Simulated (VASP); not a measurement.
A convergence study with VASP on TlBr (CsCl type): a few settings are varied, all else stays as given below, so the limit is that of these other settings. The cell's lengths are 1 % over those of the tabulated start and one atom is moved, so it is off equilibrium.

```xyz
2
Lattice="4.0299 0.0000 0.0000 0.0000 4.0299 0.0000 0.0000 0.0000 4.0299" Properties=species:S:1:pos:R:3 pbc="T T T"
Tl     0.0000     0.0000     0.0000
Br     2.0756     2.0149     2.0149
```

Computed with PBE GGA, VASP's PBE PAW potentials (set 64) (plane waves; VASP). The last row used: 900 eV cut-off, 5×5×5 Γ-centred mesh, Gaussian smearing of 0.050 eV, potentials Tl Br.

Gaps are read on the run's mesh. The 5×5×5 Γ-centred mesh has no points on the zone boundary, where TlBr has its band edges, so these gaps are larger than the true PBE gap and only their change with the settings is of use. Energies of different potentials or hybrids have different zeros.

```csv
setting,E (eV/atom),pressure (GPa),gap on the mesh (eV),plane waves
"ENCUT = 300, POTCAR Tl_d Br",-2.7731,0.10,2.634,792
"ENCUT = 400, POTCAR Tl_d Br",-2.7719,0.28,2.634,1213
"ENCUT = 520, POTCAR Tl_d Br",-2.7719,0.32,2.635,1791
"ENCUT = 700, POTCAR Tl_d Br",-2.7719,0.36,2.635,2778
"ENCUT = 900, POTCAR Tl_d Br",-2.7719,0.36,2.635,4036
"ENCUT = 300, POTCAR Tl Br",-2.7910,-0.03,2.628,792
"ENCUT = 400, POTCAR Tl Br",-2.7909,-0.06,2.628,1213
"ENCUT = 520, POTCAR Tl Br",-2.7910,-0.03,2.629,1791
"ENCUT = 700, POTCAR Tl Br",-2.7910,-0.04,2.629,2778
"ENCUT = 900, POTCAR Tl Br",-2.7910,-0.03,2.629,4036
```

Left out are rungs that failed or repeat a setting and relaxations that didn't move; long series are thinned to 24 rows.

The compound is TlBr in the CsCl type structure. The cell was not relaxed at this level, it is distorted from the ideal structure.
